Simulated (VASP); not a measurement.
A convergence study with VASP on Mg$_{2}$Sn (antifluorite): a few settings are varied, all else stays as given below, so the limit is that of these other settings. The cell's lengths are 1 % over those of the tabulated start and one atom is moved, so it is off equilibrium.

```
Mg2Sn
1.0
    0.00000     3.41380     3.41380
    3.41380     0.00000     3.41380
    3.41380     3.41380     0.00000
Mg Sn
2 1
Direct
  0.25000   0.25000   0.25000
  0.75000   0.75000   0.75000
  0.99112   0.00888   0.00888
```

Computed with PBE GGA, VASP's PBE PAW potentials (set 64) (plane waves; VASP). The last row used: ADDGRID = .TRUE., 500 eV cut-off, 6×6×6 Γ-centred mesh, Gaussian smearing of 0.050 eV, potentials Mg Sn_d.

```tsv
setting	E (eV/atom)	pressure (GPa)	plane waves
ADDGRID = unset, ENCUT = 200, PREC = Low	-2.4268	-6.85	531
ADDGRID = unset, ENCUT = 200, PREC = Normal	-2.4270	-6.83	531
ADDGRID = .TRUE., ENCUT = 200, PREC = Normal	-2.4269	-6.84	531
ADDGRID = .TRUE., ENCUT = 200, PREC = Accurate	-2.4264	-6.84	531
ADDGRID = unset, ENCUT = 300, PREC = Low	-2.4663	-0.46	960
ADDGRID = unset, ENCUT = 300, PREC = Normal	-2.4665	-0.44	960
ADDGRID = .TRUE., ENCUT = 300, PREC = Normal	-2.4665	-0.45	960
ADDGRID = .TRUE., ENCUT = 300, PREC = Accurate	-2.4664	-0.45	960
ADDGRID = unset, ENCUT = 400, PREC = Low	-2.4661	-0.33	1464
ADDGRID = unset, ENCUT = 400, PREC = Normal	-2.4662	-0.32	1464
ADDGRID = .TRUE., ENCUT = 400, PREC = Normal	-2.4662	-0.32	1464
ADDGRID = .TRUE., ENCUT = 400, PREC = Accurate	-2.4662	-0.32	1464
ADDGRID = unset, ENCUT = 500, PREC = Low	-2.4661	-0.32	2044
ADDGRID = unset, ENCUT = 500, PREC = Normal	-2.4662	-0.32	2044
ADDGRID = .TRUE., ENCUT = 500, PREC = Normal	-2.4662	-0.32	2044
ADDGRID = .TRUE., ENCUT = 500, PREC = Accurate	-2.4662	-0.32	2044
```

Left out are rungs that failed or repeat a setting and relaxations that didn't move; long series are thinned to 24 rows.

The compound is Mg2Sn in the antifluorite structure. The cell was not relaxed at this level, it is distorted from the ideal structure.
